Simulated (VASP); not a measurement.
Output of a VASP run:

### OSZICAR
```
       N       E                     dE             d eps       ncg     rms          rms(c)
DAV:   1     0.356736315558E+02    0.35674E+02   -0.55462E+03   400   0.117E+03
DAV:   2    -0.534465062535E+01   -0.41018E+02   -0.39718E+02   512   0.184E+02
DAV:   3    -0.110881914450E+02   -0.57435E+01   -0.57274E+01   684   0.538E+01
DAV:   4    -0.113112802468E+02   -0.22309E+00   -0.22292E+00   588   0.120E+01
DAV:   5    -0.113147533540E+02   -0.34731E-02   -0.34727E-02   584   0.146E+00    0.274E+00
DAV:   6    -0.111379484397E+02    0.17680E+00   -0.32326E-01   428   0.253E+00    0.171E+00
DAV:   7    -0.111245840158E+02    0.13364E-01   -0.15625E-01   546   0.193E+00    0.730E-01
DAV:   8    -0.111323696553E+02   -0.77856E-02   -0.20390E-02   504   0.100E+00    0.200E-01
DAV:   9    -0.111324776009E+02   -0.10795E-03   -0.12223E-03   576   0.207E-01    0.101E-01
DAV:  10    -0.111328146994E+02   -0.33710E-03   -0.61395E-04   432   0.156E-01    0.387E-02
DAV:  11    -0.111328197635E+02   -0.50641E-05   -0.25431E-05   538   0.376E-02    0.788E-03
DAV:  12    -0.111328258364E+02   -0.60729E-05   -0.83279E-06   444   0.203E-02    0.316E-03
DAV:  13    -0.111328254161E+02    0.42024E-06   -0.15238E-07   416   0.430E-03
   1 F= -.11132825E+02 E0= -.11132825E+02  d E =-.111328E+02
       N       E                     dE             d eps       ncg     rms          rms(c)
DAV:   1    -0.111329261849E+02   -0.10035E-03   -0.13559E-03   412   0.266E-01    0.508E-02
DAV:   2    -0.111328711782E+02    0.55007E-04   -0.20041E-04   494   0.110E-01    0.279E-02
DAV:   3    -0.111328586679E+02    0.12510E-04   -0.44854E-05   418   0.393E-02    0.122E-02
DAV:   4    -0.111328574162E+02    0.12516E-05   -0.20666E-06   414   0.112E-02    0.432E-03
DAV:   5    -0.111328570009E+02    0.41536E-06   -0.46521E-07   220   0.696E-03
   2 F= -.11132857E+02 E0= -.11132857E+02  d E =-.315847E-04
```

File OUTCAR:
```
------------------------ aborting loop because EDIFF is reached ----------------------------------------
  FORCE on cell =-STRESS in cart. coord.  units (eV):
  Direction    XX          YY          ZZ          XY          YZ          ZX
  --------------------------------------------------------------------------------------
  Total        0.0120013      0.0120013      0.0120013      0.0000000     -0.0000000      0.0000000
  in kB        0.3555488      0.3555488      0.3555488      0.0000000     -0.0000000      0.0000000
  external PRESSURE =       0.3555488 kB  Pullay stress =       0.0000000 kB
  volume of cell :       54.08
      direct lattice vectors                 reciprocal lattice vectors
    -0.000000000  3.001489329  3.001489329    -0.166583967  0.166583967  0.166583967
     3.001489329 -0.000000000  3.001489329     0.166583967 -0.166583967  0.166583967
     3.001489329  3.001489329  0.000000000     0.166583967  0.166583967 -0.166583967
 POSITION                                       TOTAL-FORCE (eV/Angst)
 -----------------------------------------------------------------------------------
      1.50074      1.50074      1.50074         0.000000     -0.000000     -0.000000
      4.50223      4.50223      4.50223        -0.000000      0.000000      0.000000
      6.00298      6.00298      6.00298        -0.000000     -0.000000     -0.000000
 -----------------------------------------------------------------------------------
    total drift:                               -0.000000      0.000000      0.000000
  FREE ENERGIE OF THE ION-ELECTRON SYSTEM (eV)
  ---------------------------------------------------
  free  energy   TOTEN  =       -11.1328570009 eV

  energy  without entropy=      -11.1328570009  energy(sigma->0) =      -11.13285700

 reached required accuracy - stopping structural energy minimisation
```
(Selected blocks of OUTCAR.)

**POSCAR**
```
Li2Se
1
    0.0000000000     3.0000000000     3.0000000000
    3.0000000000     0.0000000000     3.0000000000
    3.0000000000     3.0000000000     0.0000000000
Li Se
2 1
Direct
  0.2500000000   0.2500000000   0.2500000000
  0.7500000000   0.7500000000   0.7500000000
  0.0000000000   0.0000000000   0.0000000000
```

Task: Write an INCAR and KPOINTS that could have produced this output.

Result: One answer among several that fit: the input of the run itself, PBE GGA, plane waves, VASP's PBE PAW potentials (set 64).

INCAR:
```
ALGO = Normal
EDIFF = 1E-6
EDIFFG = -0.01
ENCUT = 520
GGA = PE
IBRION = 2
ISIF = 3
ISMEAR = 0
LASPH = .TRUE.
LCHARG = .FALSE.
LMAXMIX = 4
LREAL = .FALSE.
LWAVE = .FALSE.
NELM = 100
NSW = 60
PREC = Accurate
SIGMA = 0.05
SYSTEM = Li2Se
```

### KPOINTS
```
Automatic
0
Gamma
7 7 7
```

POTCAR, in this order: Li_sv Se (PBE.64 set). Program: vasp_std.

The compound is Li2Se in the antifluorite structure. This run relaxes it. Symmetry was kept, so distortions that lower it aren't found.
